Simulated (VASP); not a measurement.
# RbAlH4 (P4/mmm) in VASP: a series of runs

Runs on RbAlH4. Level: PBE. Tasks: single point.

All numbers are computed with VASP 6.6.1; they aren't measurements. Logs are shortened: lines on timing, memory, paths and dates and some standing lists are left out, and cuts for length are marked.

## Step 1: The cell of the first run

It takes space group P4/mmm (No. 123, tetragonal). Conventional cell: a = 3.660 Å, b = 3.660 Å, c = 5.803 Å, α = 90.00°, β = 90.00°, γ = 90.00°. Rb (site symmetry 4/mmm) has 16 H at 2.87 to 3.43 Å and 4 Rb at 3.66 Å and 8 Al at 3.89 Å within 3.9 Å. Al (site symmetry 4/mmm) has 6 H at 1.67 to 1.83 Å within 2.2 Å. H (site symmetry 4mm) has 1 Al at 1.67 Å within 2.2 Å. H (site symmetry mmm) has 2 Al at 1.83 Å and 8 H at 2.48 to 2.59 Å within 2.6 Å.

## Step 2: Single point, PBE

INCAR

```
ALGO = Normal
EDIFF = 1E-6
ENCUT = 500
GGA = PE
GGA_COMPAT = False
ISIF = 2
ISMEAR = 0
LASPH = True
LCHARG = False
LREAL = False
LWAVE = False
NBANDS = 17
NELM = 120
PREC = Accurate
SIGMA = 0.1
```

KPOINTS

```
k-points
0
Gamma
  4 4 2
```

POSCAR

```
RbAlH4
1.0
    3.6598742225      0.0000000000      0.0000000000
    0.0000000000      3.6598742225      0.0000000000
    0.0000000000      0.0000000000      5.8032603675
Rb Al H
1 1 4
Direct
    0.5000000000      0.5000000000      0.5000000000
    0.0000000000      0.0000000000      0.0000000000
    0.0000000000      0.0000000000      0.7120865777
    0.5000000000      0.0000000000      0.0000000000
    0.0000000000      0.5000000000      0.0000000000
    0.0000000000      0.0000000000      0.2879134223
```

Potentials or basis: VASP PAW PBE potentials, release 64 (Rb_sv, Al, H).

Started as:

```bash
cat potpaw_PBE.64/Rb_sv/POTCAR potpaw_PBE.64/Al/POTCAR potpaw_PBE.64/H/POTCAR > POTCAR
mpirun -np 1 vasp_std > vasp.out
```

OUTCAR:

```text
EDIFF = 1E-6
   ENCUT = 500
   GGA = PE
   ISIF = 2
   ISMEAR = 0
   LASPH = True
   LREAL = False
   NELM = 120
   PREC = Accurate

 ion  position               nearest neighbor table
   1  0.500  0.500  0.500-   3 2.87   6 2.87   3 2.87   6 2.87   3 2.87   6 2.87   3 2.87   6 2.87
                             2 3.89   2 3.89   2 3.89   2 3.89   2 3.89   2 3.89   2 3.89   2 3.89
   2  0.000  0.000  0.000-   3 1.67   6 1.67   5 1.83   4 1.83   5 1.83   4 1.83   1 3.89   1 3.89
                             1 3.89   1 3.89   1 3.89   1 3.89   1 3.89   1 3.89
   3  0.000  0.000  0.712-   2 1.67   1 2.87   1 2.87   1 2.87   1 2.87
   4  0.500  0.000  0.000-   2 1.83   2 1.83
   5  0.000  0.500  0.000-   2 1.83   2 1.83
   6  0.000  0.000  0.288-   2 1.67   1 2.87   1 2.87   1 2.87   1 2.87

  LATTYP: Found a simple tetragonal cell.
 ALAT       =     3.6598742225
 C/A-ratio  =     1.5856447557

  Lattice vectors:

 A1 = (   3.6598742225,   0.0000000000,   0.0000000000)
 A2 = (   0.0000000000,   3.6598742225,   0.0000000000)
 A3 = (   0.0000000000,   0.0000000000,   5.8032603675)

Analysis of symmetry for initial positions (statically):
=====================================================================
 Subroutine PRICEL returns:
 Original cell was already a primitive cell.

 Routine SETGRP: Setting up the symmetry group for a
 simple tetragonal supercell.

 Subroutine GETGRP returns: Found 16 space group operations
 (whereof 16 operations were pure point group operations)
 out of a pool of 16 trial point group operations.

The static configuration has the point symmetry D_4h.

Analysis of symmetry for dynamics (positions and initial velocities):
=====================================================================
 Subroutine PRICEL returns:
 Original cell was already a primitive cell.

 Routine SETGRP: Setting up the symmetry group for a
 simple tetragonal supercell.

 Subroutine GETGRP returns: Found 16 space group operations
 (whereof 16 operations were pure point group operations)
 out of a pool of 16 trial point group operations.

The dynamic configuration has the point symmetry D_4h.

 Subroutine INISYM returns: Found 16 space group operations
 (whereof 16 operations are pure point group operations),
 and found     1 'primitive' translations

----------------------------------------------------------------------------------------

                                     Primitive cell

  volume of cell :      77.7328

  direct lattice vectors                    reciprocal lattice vectors
     3.659874223  0.000000000  0.000000000     0.273233434  0.000000000  0.000000000
     0.000000000  3.659874223  0.000000000     0.000000000  0.273233434  0.000000000
     0.000000000  0.000000000  5.803260368     0.000000000  0.000000000  0.172316928

  length of vectors
     3.659874223  3.659874223  5.803260368     0.273233434  0.273233434  0.172316928

  position of ions in fractional coordinates (direct lattice)
     0.500000000  0.500000000  0.500000000
     0.000000000  0.000000000  0.000000000
     0.000000000  0.000000000  0.712086578
     0.500000000  0.000000000  0.000000000
     0.000000000  0.500000000  0.000000000
     0.000000000  0.000000000  0.287913422

  ion indices of the primitive-cell ions
   primitive index   ion index
                 1           1
                 2           2
                 3           3
                 4           4
                 5           5
                 6           6

----------------------------------------------------------------------------------------

 KPOINTS: k-points

Automatic generation of k-mesh.
 Grid dimensions read from file:
 generate k-points for:    4    4    2

 Generating k-lattice:

  Cartesian coordinates                     Fractional coordinates (reciprocal lattice)
     0.068308358  0.000000000  0.000000000     0.250000000  0.000000000  0.000000000
     0.000000000  0.068308358  0.000000000     0.000000000  0.250000000  0.000000000
     0.000000000  0.000000000  0.086158464     0.000000000  0.000000000  0.500000000

  Length of vectors
     0.068308358  0.068308358  0.086158464

  Shift w.r.t. Gamma in fractional coordinates (k-lattice)
     0.000000000  0.000000000  0.000000000

 Subroutine IBZKPT returns following result:
 ===========================================

 Found     12 irreducible k-points:

 Following reciprocal coordinates:
            Coordinates               Weight
  0.000000  0.000000  0.000000      1.000000
  0.250000  0.000000  0.000000      4.000000
  0.500000  0.000000  0.000000      2.000000
  0.250000  0.250000  0.000000      4.000000
  0.500000  0.250000  0.000000      4.000000
  0.500000  0.500000  0.000000      1.000000
  0.000000  0.000000  0.500000      1.000000
  0.250000  0.000000  0.500000      4.000000
  0.500000  0.000000  0.500000      2.000000
  0.250000  0.250000  0.500000      4.000000
  0.500000  0.250000  0.500000      4.000000
  0.500000  0.500000  0.500000      1.000000
   k-points           NKPTS =     12   k-points in BZ     NKDIM =     12   number of bands    NBANDS=     17
   number of dos      NEDOS =    301   number of ions     NIONS =      6
   total plane-waves  NPLWV =  32928
   dimension x,y,z NGX =    28 NGY =   28 NGZ =   42
   dimension x,y,z NGXF=    56 NGYF=   56 NGZF=   84
   ions per type =               1   1   4
   NGX,Y,Z   is equivalent  to a cutoff of  12.72, 12.72, 12.03 a.u.
   NGXF,Y,Z  is equivalent  to a cutoff of  25.44, 25.44, 24.06 a.u.
 SYSTEM =  unknown system
   PREC   = accura    normal or accurate (medium, high low for compatibility)
   ISTART =      0    job   : 0-new  1-cont  2-samecut
   ICHARG =      2    charge: 1-file 2-atom 10-const
   ISPIN  =      1    spin polarized calculation?
   LNONCOLLINEAR =      F non collinear calculations
   LSORBIT =      F    spin-orbit coupling
   LASPH  =      T    aspherical Exc in radial PAW
   ENCUT  =  500.0 eV  36.75 Ry    6.06 a.u.   6.67  6.67 10.58*2*pi/ulx,y,z
   NELM   =    120;   NELMIN=  2; NELMDL= -5     # of ELM steps
   EDIFF  = 0.1E-05   stopping-criterion for ELM
   LREAL  =      F    real-space projection
   EDIFFG = 0.1E-04   stopping-criterion for IOM
   NSW    =      0    number of steps for IOM
   IBRION =     -1    ionic relax: 0-MD 1-quasi-New 2-CG
   NFREE  =      0    steps in history (QN), initial steepest desc. (CG)
   ISIF   =      2    stress and relaxation
   ISYM   =      2    0-nonsym 1-usesym 2-fastsym
   POTIM  = 0.5000    time-step for ionic-motion
   TEBEG  =    0.0;   TEEND  =   0.0 temperature during run
   PSTRESS=    0.0 pullay stress
   NELECT =      16.0000    total number of electrons
   NUPDOWN=      -1.0000    fix difference up-down
   EMIN   =  10.00;   EMAX   =-10.00  energy-range for DOS
   EFERMI =   0.00;   METHOD = LEGACY
   ISMEAR =     0;   SIGMA  =   0.10  broadening in eV -4-tet -1-fermi 0-gaus
   EFERMI_NEDOS =   21; number of points for ismear=-14 and -15
   IALGO  =     38    algorithm
   IMIX   =      4    mixing-type and parameters
     AMIX     =   0.40;   BMIX     =  1.00
     AMIX_MAG =   1.60;   BMIX_MAG =  1.00
  volume/ion in A,a.u.               =      12.96        87.43
  Fermi-wavevector in a.u.,A,eV,Ry     =   0.966600  1.826609 12.712130  0.934315
  Thomas-Fermi vector in A             =   2.096415
   LORBIT       =      0    0 simple, 1 ext, 2 COOP (PROOUT), +10 PAW based schemes
   GGA     = PE    functional components
   LHFCALC =     F    Hartree Fock is set to
   AEXX    =    0.0000 exact exchange contribution
   IVDW    =     0    specifies the selected vdW correction
   LEPSILON=     F    determine dielectric tensor
   LRPA    =     F    only Hartree local field effects (RPA)
 non-spin polarized calculation
 Gauss-broadening in eV      SIGMA  =   0.10
  energy-cutoff  :      500.00
  volume of cell :       77.73
 maximum number of plane-waves:      1989
 NGX is ok and might be reduce to    28
   NGX = 13   NGY = 13   NGZ = 21

 number of electron      15.9999999 magnetization

 Free energy of the ion-electron system (eV)
  ---------------------------------------------------
  ext. energy  EPLUGINS =         0.00000000
  ---------------------------------------------------
  free energy    TOTEN  =       -19.12348089 eV

  energy without entropy =      -19.12348089  energy(sigma->0) =      -19.12348089

 E-fermi :   1.3704     XC(G=0):  -8.2775

 val. band max:        0.8379186052   @ k =   0.5000   0.0000   0.5000
 cond. band min:       3.1386923021   @ k =   0.5000   0.5000   0.0000
 fundamental gap:      2.3007736969
 Fermi energy:         1.3704482319

 k-point     1 :       0.0000    0.0000    0.0000
  band No.  band energies     occupation
      1     -25.7228      2.00000
      2      -9.9015      2.00000
      3      -9.4522      2.00000
      4      -9.4522      2.00000
      5      -6.7926      2.00000
      6      -1.7815      2.00000
[... 9 lines left out ...]
     16       9.6514      0.00000
     17      11.4730      0.00000

 k-point     2 :       0.2500    0.0000    0.0000
  band No.  band energies     occupation
      1     -25.6856      2.00000
      2      -9.9721      2.00000
      3      -9.8134      2.00000
      4      -9.4087      2.00000
      5      -6.1343      2.00000
      6      -1.8130      2.00000
[... 9 lines left out ...]
     16       9.7478      0.00000
     17      10.2380      0.00000

 k-point     3 :       0.5000    0.0000    0.0000
  band No.  band energies     occupation
      1     -25.6477      2.00000
      2     -10.4135      2.00000
      3      -9.7217      2.00000
      4      -9.3643      2.00000
      5      -4.9998      2.00000
      6      -3.1604      2.00000
[... 152 lines left out ...]
 k-point    11 :       0.5000    0.2500    0.5000
  band No.  band energies     occupation
      1     -25.6127      2.00000
      2     -10.2732      2.00000
      3      -9.7757      2.00000
      4      -9.6871      2.00000
      5      -4.5379      2.00000
      6      -2.7737      2.00000
[... 9 lines left out ...]
     16       8.9414      0.00000
     17      11.8165      0.00000

 k-point    12 :       0.5000    0.5000    0.5000
  band No.  band energies     occupation
      1     -25.5775      2.00000
      2     -10.1508      2.00000
      3     -10.1508      2.00000
      4      -9.6185      2.00000
      5      -2.9370      2.00000
      6      -2.5820      2.00000
[... 9 lines left out ...]
     16       8.2859      0.00000
     17      13.7011      0.00000

------------------------ aborting loop because EDIFF is reached ----------------------------------------

  FORCE on cell =-STRESS in cart. coord.  units (eV):
  Direction    XX          YY          ZZ          XY          YZ          ZX
  --------------------------------------------------------------------------------------
  -------------------------------------------------------------------------------------
  Total       -0.0669601     -0.0669601     -0.1010886      0.0000000      0.0000000      0.0000000
  in kB       -1.3801367     -1.3801367     -2.0835717      0.0000000      0.0000000      0.0000000
  external PRESSURE =      -1.6146150 kB  Pullay stress =       0.0000000 kB

 VOLUME and BASIS-vectors are now :
 -----------------------------------------------------------------------------
  energy-cutoff  :      500.00
  volume of cell :       77.73
      direct lattice vectors                 reciprocal lattice vectors
     3.659874223  0.000000000  0.000000000     0.273233434  0.000000000  0.000000000
     0.000000000  3.659874223  0.000000000     0.000000000  0.273233434  0.000000000
     0.000000000  0.000000000  5.803260368     0.000000000  0.000000000  0.172316928

 POSITION                                       TOTAL-FORCE (eV/Angst)
 -----------------------------------------------------------------------------------
      1.82994      1.82994      2.90163         0.000000      0.000000      0.000000
      0.00000      0.00000      0.00000         0.000000      0.000000      0.000000
      0.00000      0.00000      4.13242        -0.000000     -0.000000      0.005630
      1.82994      0.00000      0.00000         0.000000      0.000000      0.000000
      0.00000      1.82994      0.00000         0.000000      0.000000      0.000000
      0.00000      0.00000      1.67084         0.000000      0.000000     -0.005630
 -----------------------------------------------------------------------------------
    total drift:                                0.000000      0.000000      0.000000

  FREE ENERGIE OF THE ION-ELECTRON SYSTEM (eV)
  ---------------------------------------------------
  free  energy   TOTEN  =       -19.1234808907 eV

  energy  without entropy=      -19.1234808907  energy(sigma->0) =      -19.12348089
```

It took 16 s on 1 thread of Intel Xeon 8481C, shared host; peak memory 0.17 GiB.

What came out:

* Free energy: -19.1235 eV
* Pressure: -0.2 GPa
* Largest force: 0.006 eV/Å
* Band gap on the k mesh: 2.30 eV (least direct gap 3.05 eV)

Forces in eV/Å, atoms in the order of the input:
```
Rb   0.000  0.000  0.000
Al   0.000  0.000  0.000
H    0.000  0.000  0.006
H    0.000  0.000  0.000
H    0.000  0.000  0.000
H    0.000  0.000 -0.006
```

Caveat: the k points lie up to 0.54 Å⁻¹ apart. A k mesh can miss the band edges.

## Step 3: Single point, PBE

INCAR

```
PREC     = Accurate       # precision mode
ENCUT    = 500            # plane-wave cutoff, eV
EDIFF    = 1E-6           # SCF threshold, eV
ISMEAR   = 0              # smearing method
SIGMA    = 0.1            # smearing width, eV
LREAL    = F              # projectors in reciprocal space
LASPH    = T              # aspherical terms in the spheres
NELM     = 120            # most SCF steps
ALGO     = Normal         # electronic algorithm
ISIF     = 2              # what is computed and relaxed
LWAVE    = F              # write WAVECAR
LCHARG   = T              # write CHGCAR
GGA      = PE             # functional
LELF     = T              # ELF
LVHAR    = T            
NBANDS   = 17             # bands
GGA_COMPAT= F
```

KPOINTS

```
Automatic mesh
0
Gamma
  6 6 4
```

POSCAR is that of step 2.

Potentials or basis: VASP PAW PBE potentials, release 64 (Rb_sv, Al, H).

Started as:

```bash
cat potpaw_PBE.64/Rb_sv/POTCAR potpaw_PBE.64/Al/POTCAR potpaw_PBE.64/H/POTCAR > POTCAR
mpirun -np 1 vasp_std > vasp.out
```

Run time: 38 s. Hardware: 1 thread of Intel Xeon 8481C, shared host; peak memory 0.19 GiB.

Results (log left out):

* Free energy: -19.1320 eV
* Pressure: -0.2 GPa
* Largest force: 0.012 eV/Å
* Band gap on the k mesh: 2.30 eV (least direct gap 3.06 eV)

Forces on the atoms (eV/Å):
```
Rb   0.000  0.000  0.000
Al   0.000  0.000  0.000
H    0.000  0.000 -0.012
H    0.000  0.000  0.000
H    0.000  0.000  0.000
H    0.000  0.000  0.012
```

Stress tensor (GPa, compression positive):
```
-0.17  0.00  0.00
 0.00 -0.17  0.00
 0.00  0.00 -0.29
```

Levels at points of the mesh, in eV from the valence-band top:
```
           k point  band 5  band 6  band 7  band 8  band 9  band 10  band 11  band 12
(0.00, 0.00, 0.00)   -7.63   -2.62   -1.79   -0.52    4.89     4.89     5.39     5.75
(0.50, 0.00, 0.00)   -5.84   -4.00   -2.70   -0.65    4.49     5.52     5.67     6.21
(0.50, 0.50, 0.00)   -4.44   -3.31   -3.31   -1.99    2.30     3.56     4.24     4.24
(0.00, 0.00, 0.50)   -7.14   -4.10   -0.48   -0.06    4.31     4.59     4.59     5.08
(0.50, 0.00, 0.50)   -6.00   -3.78   -2.84    0.00    3.06     6.00     6.41     6.46
(0.50, 0.50, 0.50)   -3.78   -3.42   -3.42   -3.27    4.47     4.81     5.97     5.97
```

A k mesh can miss the band edges.
